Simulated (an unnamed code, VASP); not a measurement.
# Cross-check of Hf2COF (Hf2COF MXene monolayer) between VASP and the unnamed code

Aim: how closely do two programs agree when they are given the same cell, functional and k mesh? The cell is taken from a series of runs on this material, whose earlier steps may have relaxed, scaled, displaced or heated it; both programs get it as it stands.

Method: plane waves, with VASP 6.6.1 beside it; PBE with D3(BJ), in the unnamed code.

## (1) Starting point

The cell holds 5 atoms: 1 F, 2 Hf, 1 C and 1 O. Its edges and angles: a = 3.244 Å, b = 3.244 Å, c = 22.930 Å, α = 90.0°, β = 90.0°, γ = 120.0°. Vacuum lies along c.

## (2) VASP: single point, PBE with D3(BJ)

With cell and atoms fixed, the geometry can't cause a difference; cores, projectors, grids and the points listed under the comparison can.

Lines of VASP's logs that name or quote its potential files are left out.

INCAR reads:

```
SYSTEM = Hf2COF
PREC = Accurate
ENCUT = 520
EDIFF = 1E-06
NELM = 120
ISMEAR = -1
SIGMA = 0.02585
LREAL = .FALSE.
ALGO = Normal
GGA = PE
IVDW = 12
NBANDS = 24
LASPH = .TRUE.
LORBIT = 11
LWAVE = .FALSE.
LCHARG = .FALSE.
ISIF = 2
LDIPOL = .TRUE.
IDIPOL = 3
DIPOL = 0.5 0.5 0.504
LVHAR = .TRUE.
GGA_COMPAT = .FALSE.
NELMDL = -8
KPAR = 2
```

POSCAR reads:

```
Hf2COF
1.0
    3.2442179305      0.0000000000      0.0000000000
   -1.6221089652      2.8095751432      0.0000000000
    0.0000000000      0.0000000000     22.9296862150
F Hf C O
1 2 1 1
Direct
    0.3333333333      0.6666666667      0.3925042809
    0.6666666666      0.3333333334      0.4508973587
    0.3333333333      0.6666666667      0.5647945565
    1.0000000000      0.0000000000      0.5033850156
    0.6666666666      0.3333333334      0.6074957191
```

KPOINTS reads:

```
Automatic mesh
0
Gamma
18 18 1
0 0 0
```

The projector-augmented-wave data sets are F, Hf_pv, C and O (PBE family, release 64).

On the command line:

```console
mpirun -np 2 vasp_std
```

Numbers of over 12 decimals in the logs are rounded to 6 here.

Output:

```text
[banner, memory and clock lines left out]
running    2 mpi-ranks, on    1 nodes
 distrk:  each k-point on    1 cores,    2 groups
 distr:  one band on    1 cores,    1 groups

 POSCAR found type information on POSCAR F HfC O
 POSCAR found :  4 types and       5 ions
 LDA part: xc-table for (Slater+PW92), standard interpolation
 POSCAR, INCAR and KPOINTS ok, starting setup
 FFT: planning ... GRIDC
 FFT: planning ... GRID_SOFT
 FFT: planning ... GRID
 WAVECAR not read
 entering main loop
       N       E                     dE             d eps       ncg     rms          rms(c)
DAV:   1     0.260839346609E+03    0.26084E+03   -0.19074E+04  2128   0.126E+03
DAV:   2    -0.282215401391E+02   -0.28906E+03   -0.28467E+03  2320   0.312E+02
DAV:   3    -0.546669726743E+02   -0.26445E+02   -0.26302E+02  2272   0.889E+01
DAV:   4    -0.551711902755E+02   -0.50422E+00   -0.50299E+00  2352   0.137E+01
DAV:   5    -0.551834151199E+02   -0.12225E-01   -0.12213E-01  2288   0.195E+00
DAV:   6    -0.551839336509E+02   -0.51853E-03   -0.51845E-03  2400   0.396E-01
DAV:   7    -0.551839571791E+02   -0.23528E-04   -0.23527E-04  2328   0.774E-02
DAV:   8    -0.551839581802E+02   -0.10011E-05   -0.10009E-05  2272   0.170E-02    0.738E+01
DAV:   9    -0.472190919449E+02    0.79649E+01   -0.46726E+01  2112   0.377E+01    0.552E+01
DAV:  10    -0.476520145266E+02   -0.43292E+00   -0.13470E+01  2456   0.206E+01    0.130E+01
DAV:  11    -0.470843755321E+02    0.56764E+00   -0.10397E+01  2608   0.183E+01    0.270E+00
DAV:  12    -0.469772496159E+02    0.10713E+00   -0.17704E+00  2272   0.590E+00    0.278E+00
DAV:  13    -0.469747110900E+02    0.25385E-02   -0.14184E-01  2256   0.212E+00    0.115E+00
DAV:  14    -0.469726457725E+02    0.20653E-02   -0.99307E-03  2400   0.617E-01    0.654E-01
[...]
DAV:  20    -0.469713188429E+02   -0.23119E-03   -0.40842E-05  2304   0.258E-02    0.157E-02
DAV:  21    -0.469715117512E+02   -0.19291E-03   -0.10623E-05  2064   0.144E-02    0.740E-03
DAV:  22    -0.469716185247E+02   -0.10677E-03   -0.31861E-06  2008   0.861E-03    0.116E-02
DAV:  23    -0.469716649635E+02   -0.46439E-04   -0.13239E-06  1832   0.542E-03    0.716E-03
DAV:  24    -0.469716808259E+02   -0.15862E-04   -0.61396E-07  1760   0.409E-03    0.904E-04
DAV:  25    -0.469716889742E+02   -0.81483E-05   -0.27700E-07  1680   0.213E-03    0.123E-03
DAV:  26    -0.469716921711E+02   -0.31968E-05   -0.14704E-07  1640   0.141E-03    0.634E-04
DAV:  27    -0.469716931485E+02   -0.97743E-06   -0.50768E-08  1680   0.778E-04
   1 F= -.47879247E+02 E0= -.47877295E+02  d E =-.390530E-02
```

Hardware: 2 MPI ranks of Intel Xeon Platinum 8488C (Sapphire Rapids), shared host.

Parts of OUTCAR (step 2):

```text
ion  position               nearest neighbor table
   1  0.333  0.667  0.393-   2 2.30   2 2.30   2 2.30
   2  0.667  0.333  0.451-   4 2.23   4 2.23   4 2.23   1 2.30   1 2.30   1 2.30   3 3.21   3 3.21
                             3 3.21
   3  0.333  0.667  0.565-   5 2.11   5 2.11   5 2.11   4 2.34   4 2.34   4 2.34   2 3.21   2 3.21
                             2 3.21
   4  0.000  0.000  0.503-   2 2.23   2 2.23   2 2.23   3 2.34   3 2.34   3 2.34
   5  0.667  0.333  0.607-   3 2.11   3 2.11   3 2.11

  LATTYP: Found a hexagonal cell.
 ALAT       =     3.2442179305
 C/A-ratio  =     7.0678624883

 Subroutine GETGRP returns: Found  6 space group operations
 (whereof  6 operations were pure point group operations)

The static configuration has the point symmetry C_3v.

 Found     37 irreducible k-points:

   k-points           NKPTS =     37   k-points in BZ     NKDIM =     37   number of bands    NBANDS=     24

   dimension x,y,z NGX =    24 NGY =   24 NGZ =  180
   dimension x,y,z NGXF=    48 NGYF=   48 NGZF=  360

   ENCUT  =  520.0 eV  38.22 Ry    6.18 a.u.   6.03  6.03 42.63*2*pi/ulx,y,z

   NELECT =      37.0000    total number of electrons

 k-points in reciprocal lattice and weights: Automatic mesh
   0.00000000  0.00000000  0.00000000       0.003
   0.05555556  0.00000000  0.00000000       0.019
   0.11111111  0.00000000  0.00000000       0.019
   0.16666667  0.00000000  0.00000000       0.019
   0.22222222 -0.00000000  0.00000000       0.019
   0.27777778  0.00000000  0.00000000       0.019
   0.33333333 -0.00000000  0.00000000       0.019
   0.38888889 -0.00000000  0.00000000       0.019
   0.44444444 -0.00000000  0.00000000       0.019
[...]
0.33333333  0.27777778  0.00000000       0.037
   0.33333333  0.33333333  0.00000000       0.006

 dipolmoment           0.000000      0.000000      0.093625 electrons x Angstroem

 average (electrostatic) potential at core
       1 -83.8284       2 -44.5070       3 -44.0391       4 -55.5890       5 -77.1130

 E-fermi :  -1.1957

 k-point     1 :       0.0000    0.0000    0.0000
  band No.  band energies     occupation
    ...
     14      -6.4345      2.00000
     15      -6.4345      2.00000
     16      -4.6794      2.00000
     17      -3.5559      2.00000
     18      -3.5559      2.00000
     19      -0.2404      0.00000
     20      -0.2404      0.00000
     21      -0.2059      0.00000
     22       0.4829      0.00000
     23       1.9196      0.00000
    ...

 k-point     2 :       0.0556    0.0000    0.0000
  band No.  band energies     occupation
    ...
     14      -6.4624      2.00000
     15      -6.4086      2.00000
     16      -4.6261      2.00000
     17      -3.7057      2.00000
     18      -3.5859      2.00000
     19      -0.4761      0.00000
     20      -0.1911      0.00000
     21       0.0019      0.00000
     22       0.4680      0.00000
     23       1.9216      0.00000
    ...

 k-point     3 :       0.1111    0.0000    0.0000
  band No.  band energies     occupation
    ...
     14      -6.5085      2.00000
     15      -6.3361      2.00000
     16      -4.5379      2.00000
     17      -4.0537      2.00000
     18      -3.6653      2.00000
     19      -0.7628      0.00000
     20      -0.0364      0.00000
     21       0.0900      0.00000
     22       0.5613      0.00000
     23       1.9250      0.00000
    ...

 Edisp (eV)   -0.90755

  Total      -0.78524    -0.78524    -0.72196    -0.00000    -0.00000     0.00000
  in kB      -6.01958    -6.01958    -5.53445    -0.00000    -0.00000     0.00000
  external pressure =       -5.86 kB  Pullay stress =        0.00 kB

  energy-cutoff  :      520.00
  volume of cell :      209.00
      direct lattice vectors                 reciprocal lattice vectors
     3.244217931  0.000000000  0.000000000     0.308240698  0.177962850  0.000000000
    -1.622108965  2.809575143  0.000000000     0.000000000  0.355925700  0.000000000
     0.000000000  0.000000000 22.929686215     0.000000000  0.000000000  0.043611587

 POSITION                                       TOTAL-FORCE (eV/Angst)
 -----------------------------------------------------------------------------------
     -0.00000      1.87305      9.00000         0.000000     -0.000000      0.143396
      1.62211      0.93653     10.33893         0.000000     -0.000000     -0.041132
     -0.00000      1.87305     12.95056        -0.000000      0.000000      0.076620
      0.00000      0.00000     11.54246        -0.000000      0.000000      0.003607
      1.62211      0.93653     13.92969         0.000000      0.000000     -0.182491
 -----------------------------------------------------------------------------------
    total drift:                                0.000001     -0.000000     -0.001012

  FREE ENERGIE OF THE ION-ELECTRON SYSTEM (eV)
  ---------------------------------------------------
  free  energy   TOTEN  =       -47.8792474319 eV

  energy  without entropy=      -47.8753421352  energy(sigma->0) =      -47.87729478

 vacuum level on the upper side and lower side of the slab         4.010         2.153

 total charge
# of ion       s       p       d       tot
------------------------------------------
    1        1.738   4.347   0.000   6.084
    2        0.310   6.489   1.701   8.500
    3        0.307   6.622   1.586   8.514
    4        0.866   1.572   0.000   2.438
    5        1.566   3.478   0.000   5.044
--------------------------------------------------
tot          4.786  22.508   3.287  30.581

[... 3 further parts left out ...]
```

This run has no spin polarisation. Its electron count is odd, so without a moment it is a metal by construction. Harder data sets than Hf_pv exist (the GW ones), and pressures, volumes and forces can shift noticeably with them.

## (3) the unnamed code: single point, PBE with D3(BJ)

The unnamed code runs on its PAW soft_1 files.

The same cell, functional, mesh and smearing now go to the unnamed code, which takes its cutoff from its data sets.

input.yaml reads:

```yaml
crystal:
  lattice:
    - [3.2442179305, 0.0, 0.0]
    - [-1.6221089652, 2.8095751432, 0.0]
    - [0.0, 0.0, 22.929686215]
  atoms:
    - { symbol: F, position: [0.3333333333, 0.6666666667, 0.3925042809] }
    - { symbol: Hf, position: [0.6666666667, 0.3333333333, 0.4508973587] }
    - { symbol: C, position: [0.0, 0.0, 0.5033850156] }
    - { symbol: Hf, position: [0.3333333333, 0.6666666667, 0.5647945565] }
    - { symbol: O, position: [0.6666666667, 0.3333333333, 0.6074957191] }
kpoints:
  mp_grid: { grid: [18, 18, 1] }
  band_path:
    path: [[0, 0, 0], [0.5, 0, 0], [0.33333333, 0.33333333, 0], [0, 0, 0]]
    npoints: 16
hamiltonian:
  xc: pbe
  dispersion: d3bj
  pseudopotentials: { kind: paw, paw: { folder: soft_1 } }
scf:
  occupations: { method: fermi_dirac, width: 0.02585 }
  convergence: { dr2_threshold: 1.0e-10 }
efield:
  axis: 3
  dipole_correction: true
  ramp_position: 0.97
  ramp_width: 0.06
  amplitude: 0
output:
  dos: { projected: true, e_range: [-6, 5] }
  write_potential: true
  write_density: true
  volumetric_format: npy
  elf: true
```

On the command line:

```console
dft run input.yaml --threads 2 --pin off --max-ram 3072MiB --backend cpu --events-out ev --progress --plain --runs-dir out
```

Output:

```text
Engine: dft, aarch64-unknown-linux-gnu
Pseudopotentials: kind: paw
Pseudopotential: F, paw, valence charge 7, recommended cutoff 420 eV (normal), soft_1/F.paw
Pseudopotential: Hf, paw, valence charge 26, recommended cutoff 420 eV (normal), soft_1/Hf.paw
Pseudopotential: C, paw, valence charge 4, recommended cutoff 420 eV (normal), soft_1/C.paw
Pseudopotential: O, paw, valence charge 6, recommended cutoff 420 eV (normal), soft_1/O.paw
Functional definition: PBE
  parameter kappa = 0.804
  parameter beta = 0.066725
  exchange = pbe_x(kappa = kappa, mu = beta*pi^2/3)
  correlation = pbe_c(beta = beta)
Crystal: 5 atoms, lattice volume = 209.001 Å³
Basis set: ecut = 420 eV, 4169 PW (Γ)
Bands: 42, of which v1, the nominal top of the filled ones, is band 35 counted from 1 (34 counted from 0)
Symmetry: 6 space group operations
Space group: P3m1 (ITA 156), of the structure as read, at distance tolerance 5.9e-5 Å
k-points: 37 of 324 (time reversal used)
Non-local potential: F, projectors of the file, l = 0: 2, l = 1: 2, l = 2: 1
Non-local potential: Hf, projectors of the file, l = 0: 3, l = 1: 2, l = 2: 2, l = 3: 3
Non-local potential: C, projectors of the file, l = 0: 2, l = 1: 2, l = 2: 1
Non-local potential: O, projectors of the file, l = 0: 2, l = 1: 2, l = 2: 1
PAW form: soft (Blöchl's): semilocal exchange-correlation on the pseudo side does not see the compensation charge
PAW one-centre angular grid: F, 110 points (default); XC on 64 Gauss nodes
PAW one-centre angular grid: Hf, 590 points (default); XC on 64 Gauss nodes
PAW one-centre angular grid: C, 110 points (default); XC on 64 Gauss nodes
PAW one-centre angular grid: O, 110 points (default); XC on 64 Gauss nodes
Initial density: superposition of atomic densities (neutral atoms: chi_scale 0, normalization atom)
Initial wavefunctions: pseudopotential atomic-orbital guess
Functional: x = pbe(κ = 0.804, μ = 0.219515), c = pbe(β = 0.066725)
SCF iter   1: F=—  HF=-33083.428139 eV  |F-HF|=—  |Δ(HF+E_count)|=         —  Δρ=8.45e-2  dr2=2.30e1  ethr=3.10e-3  p=0.000 e·Å  D=1.23e-6 V/Å  ΔV_dip=-0.00 eV  dr2_dipole=5.93e-1  V_vac-E_F(+/−)=7.14/7.14 eV  ⟨swp⟩=8.6  Hψ=6775  notcnv=0
efield: sawtooth ramp at fractional position 0.9700 (set: `efield.ramp_position`, or a place that a band, a saddle search or an elastic batch's reference lends), width 0.0600; the density the first Hamiltonian is built on has a dipole p = 0.000 e·Å; the dipole correction subtracts the counter field D = 1.23e-6 V/Å, which shifts the + side's vacuum level by -0.00 eV against the − side's; the planar-averaged density in the ramp window peaks in size at 4.4e-6 e/Å³
preconditioner: auto → LDOS  [metal: Δε(μ)=0.008 eV  Ē_g=17.614 eV  σ=0.026 eV  W_gap=0.08  n_scr=34 (ndim 8)  ℏωp=20.7 eV  f_vac=0.674  D(μ)=1.43/eV (n_scr^D=8)  β→1.0]
SCF iter   2: F=—  HF=-33082.826964 eV  |F-HF|=—  |Δ(HF+E_count)|=   6.01e-1  Δρ=9.72e-2  dr2=2.24e1  ethr=3.10e-3  p=-0.053 e·Å  D=-4.62e-2 V/Å  ΔV_dip=1.06 eV  dr2_dipole=5.19e-3  V_vac-E_F(+/−)=2.46/1.40 eV  ⟨swp⟩=4.7  Hψ=4690  notcnv=0  defer=74
SCF iter   3: F=—  HF=-33077.706646 eV  |F-HF|=—  |Δ(HF+E_count)|=    5.12e0  Δρ=1.22e-2  dr2=4.82e-1  ethr=3.10e-3  p=-0.045 e·Å  D=-3.91e-2 V/Å  ΔV_dip=0.90 eV  dr2_dipole=8.52e-2  V_vac-E_F(+/−)=4.81/3.91 eV  ⟨swp⟩=4.3  Hψ=4074  notcnv=0  defer=49
SCF iter   4: F=—  HF=-33077.664897 eV  |F-HF|=—  |Δ(HF+E_count)|=   4.17e-2  Δρ=4.97e-3  dr2=5.75e-2  ethr=6.98e-4  p=-0.084 e·Å  D=-7.30e-2 V/Å  ΔV_dip=1.67 eV  dr2_dipole=5.29e-3  V_vac-E_F(+/−)=5.06/3.38 eV  ⟨swp⟩=4.2  Hψ=3527  notcnv=0  defer=55
SCF iter   5: F=—  HF=-33077.654385 eV  |F-HF|=—  |Δ(HF+E_count)|=   1.05e-2  Δρ=1.85e-3  dr2=4.97e-3  ethr=8.33e-5  p=-0.092 e·Å  D=-7.96e-2 V/Å  ΔV_dip=1.83 eV  dr2_dipole=3.06e-6  V_vac-E_F(+/−)=5.06/3.23 eV  ⟨swp⟩=3.6  Hψ=3310  notcnv=0  defer=55
SCF iter   6: F=—  HF=-33077.651222 eV  |F-HF|=—  |Δ(HF+E_count)|=   3.16e-3  Δρ=6.37e-4  dr2=1.24e-3  ethr=7.20e-6  p=-0.090 e·Å  D=-7.78e-2 V/Å  ΔV_dip=1.78 eV  dr2_dipole=1.88e-4  V_vac-E_F(+/−)=5.12/3.34 eV  ⟨swp⟩=3.3  Hψ=3975  notcnv=0  defer=51
SCF iter   7: F=—  HF=-33077.651166 eV  |F-HF|=—  |Δ(HF+E_count)|=   5.60e-5  Δρ=2.51e-4  dr2=6.21e-4  ethr=1.79e-6  p=-0.090 e·Å  D=-7.81e-2 V/Å  ΔV_dip=1.79 eV  dr2_dipole=1.35e-4  V_vac-E_F(+/−)=5.14/3.35 eV  ⟨swp⟩=2.1  Hψ=2643  notcnv=0  defer=51
SCF iter   8: F=—  HF=-33077.651134 eV  |F-HF|=—  |Δ(HF+E_count)|=   3.16e-5  Δρ=5.52e-5  dr2=3.11e-5  ethr=9.00e-7  p=-0.092 e·Å  D=-7.93e-2 V/Å  ΔV_dip=1.82 eV  dr2_dipole=7.56e-6  V_vac-E_F(+/−)=5.15/3.33 eV  ⟨swp⟩=2.2  Hψ=1655  notcnv=0  defer=51
SCF iter   9: F=—  HF=-33077.651123 eV  |F-HF|=—  |Δ(HF+E_count)|=   1.10e-5  Δρ=2.48e-5  dr2=1.30e-6  ethr=4.51e-8  p=-0.092 e·Å  D=-7.97e-2 V/Å  ΔV_dip=1.83 eV  dr2_dipole=8.99e-8  V_vac-E_F(+/−)=5.15/3.33 eV  ⟨swp⟩=2.4  Hψ=2774  notcnv=0  defer=51
SCF iter  10: F=—  HF=-33077.651040 eV  |F-HF|=—  |Δ(HF+E_count)|=   8.36e-5  Δρ=7.95e-6  dr2=9.70e-8  ethr=1.89e-9  p=-0.092 e·Å  D=-7.97e-2 V/Å  ΔV_dip=1.83 eV  dr2_dipole=6.95e-11  V_vac-E_F(+/−)=5.15/3.33 eV  ⟨swp⟩=3.2  Hψ=3187  notcnv=0  defer=51
SCF iter  11: F=—  HF=-33077.651040 eV  |F-HF|=—  |Δ(HF+E_count)|=   1.42e-7  Δρ=3.64e-6  dr2=3.27e-8  ethr=1.41e-10  p=-0.092 e·Å  D=-7.97e-2 V/Å  ΔV_dip=1.83 eV  dr2_dipole=1.85e-9  V_vac-E_F(+/−)=5.15/3.33 eV  ⟨swp⟩=3.2  Hψ=3215  notcnv=0  defer=51
SCF iter  12: F=—  HF=-33077.651040 eV  |F-HF|=—  |Δ(HF+E_count)|=   6.39e-8  Δρ=1.57e-6  dr2=4.16e-9  ethr=4.74e-11  p=-0.092 e·Å  D=-7.97e-2 V/Å  ΔV_dip=1.83 eV  dr2_dipole=1.64e-12  V_vac-E_F(+/−)=5.15/3.33 eV  ⟨swp⟩=2.1  Hψ=2518  notcnv=0  defer=51
SCF iter  13: F=—  HF=-33077.651040 eV  |F-HF|=—  |Δ(HF+E_count)|=   3.25e-9  Δρ=3.39e-7  dr2=3.01e-10  ethr=6.03e-12  p=-0.092 e·Å  D=-7.97e-2 V/Å  ΔV_dip=1.83 eV  dr2_dipole=5.41e-12  V_vac-E_F(+/−)=5.15/3.33 eV  ⟨swp⟩=2.2  Hψ=2746  notcnv=0  defer=51
SCF iter  14: F=-33077.651040 eV  HF=-33077.651040 eV  |F-HF|=5.82e-11  |Δ(HF+E_count)|=  2.91e-10  Δρ=1.38e-7  dr2=4.02e-11  ethr=1.00e-12  p=-0.092 e·Å  D=-7.97e-2 V/Å  ΔV_dip=1.83 eV  dr2_dipole=9.12e-13  V_vac-E_F(+/−)=5.15/3.33 eV  ⟨swp⟩=16.3  Hψ=8250  notcnv=0
SCF 1 converged in 14 iterations: F = -33077.651040 eV  dr2 = 4.02e-11
  greatest PAW one-centre occupation: 0.999 electrons in one spin orbital (limit 2), on the Hf atom at site 3 (counted from 0), in its partial waves of l = 0
NSCF: frozen V_eff on 49 k-points
efield: sawtooth ramp at fractional position 0.9700 (kept from the solve that this one continues, or follows in the run), width 0.0600; the density the first Hamiltonian is built on has a dipole p = -0.092 e·Å; the dipole correction subtracts the counter field D = -7.97e-2 V/Å, which shifts the + side's vacuum level by +1.83 eV against the − side's; the planar-averaged density in the ramp window peaks in size at 4.5e-6 e/Å³
WARN: The output density's exchange-correlation potential varies sharply where the density is thin. Do not read a vacuum level from v_tot or v_xc, or from such a field of the output density. On a cell that repeats whose density bears no net charge and no dipole along the vacuum's axis use v_es (v_loc + v_h of the components); under efield.dipole_correction with no amplitude use v_es + v_field, which holds any externa [...]
SCF converged after 14 iterations
Free energy (F): -33077.651040 eV
Harris-Foulkes:  -33077.651040 eV  (|F-HF|=5.82e-11)
Internal energy: -33077.647142 eV  (E = F + TS)
E sigma→0 (E₀):  -33077.649091 eV
Entropy (-TS):   -0.003898 eV (-0.780 meV/atom)
Fermi energy:    2.003139 eV
Dipole field:    D = -0.079703 V/Å  (p = -0.092059 e·Å, saw-weighted, corrected)
Work function:   Φ+ = 5.1541 eV   Φ− = 3.3266 eV
Levels:          The Fermi level and band energies are counted from a zero that moves with the ramp; work functions are not
--- Per-component energies (eV) ---
  E_band       = -1053.156637
  E_kinetic    = 1268.043790
  E_local      = -116674.153921  (includes V_loc(G=0)·N_el)
  E_nonlocal   = 285.432953
  E_hartree    = 57535.913458
  E_xc         = -729.572571
  E_vxc        = -759.057124  (∫ρ·V_xc dr)
  E_paw        = -15864.315415  (= ΣΔE_a)
  E_vpaw       = -245.832833  (= ΣTr[D̂ρ^β])
  E_aug_tail   = 0.001590  (compensation charges beyond the density's cutoff)
  E_efield     = 0.003669  (sawtooth field / dipole correction)
  E_vefield    = 0.581258  (∫n·V_field dr)
  E_ewald      = 41101.906974
  E_disp       = -0.907669  (pairwise vdW)
  E_smearing   = -0.003898  (= −TS)
  E_closure    = -0.000000  (closes the sum)
  Σ components = -33077.651040   (vs F -33077.651040, Δ=0.00e0)
--- Band table (eV; the first three rows and the last of 37) ---
  k-point 0: bands = [... 31 lower, -1.4546, -0.3367, -0.3367, 2.9503, 2.9503, 2.9939, 3.6790, 5.1108, ... 3 higher]
  k-point 1: bands = [... 31 lower, -1.4041, -0.4858, -0.3678, 2.7174, 2.9998, 3.2032, 3.6608, 5.1088, ... 3 higher]
  k-point 2: bands = [... 31 lower, -1.3254, -0.8299, -0.4504, 2.4331, 3.1553, 3.2947, 3.7502, 5.1115, ... 3 higher]
  k-point 36: bands = [... 31 lower, -1.9724, -1.6831, -1.4648, 2.9675, 3.7593, 4.1514, 5.4261, 5.5040, ... 3 higher]
```

It took 31 s on 2 threads of Arm Neoverse V2, shared host; peak memory 0.64 GiB.

The column dr2 measures how far the density is from self-consistency, as an energy; F and HF (Harris–Foulkes) agree once it is small.

## (4) Side by side

Known differences besides the potentials themselves: the data sets hold 69 valence electrons in the unnamed code (on its PAW soft_1 files) and 37 in VASP; the cutoff is 420 eV in the unnamed code and 520 eV in VASP. Total energies have different zeros and are not compared.

Compared:

```csv
quantity,unnamed code,VASP,difference
"work function, lower of the two faces (eV)",3.33,3.35,-0.02
"work function, higher of the two faces (eV)",5.15,5.21,-0.05
```

Where the cell holds vacuum, a pressure given here is an average over it and none of the material.

## (5) Summary of results

```json
{"difference in work function, higher of the two faces (single point, PBE with D3(BJ))": "-0.052 eV"}
```

In words: The difference in work function, higher of the two faces is -0.052 eV (single point, PBE with D3(BJ)). The data sets hold unlike numbers of valence electrons (69 in the unnamed code and 37 in VASP), so part of the differences may come from the potentials. Such differences can come from data sets, numerical settings and the points named under the comparisons, not from the functional's error against experiment.

[Lines on the potential files, build, host, timing and source positions are cut from VASP's logs without a mark.]

[Logs are printed without paths, hosts, clocks, repeated set-up lines and the standing remarks that a program may print on its own settings, such as how far it seeks lower states.]

[Hosts, paths, dates, database ids (printed as entryN), source tags and the programs' standing remarks are cut or masked in the printed files.]

[VASP runs that did not converge can be left out without a line of their own.]
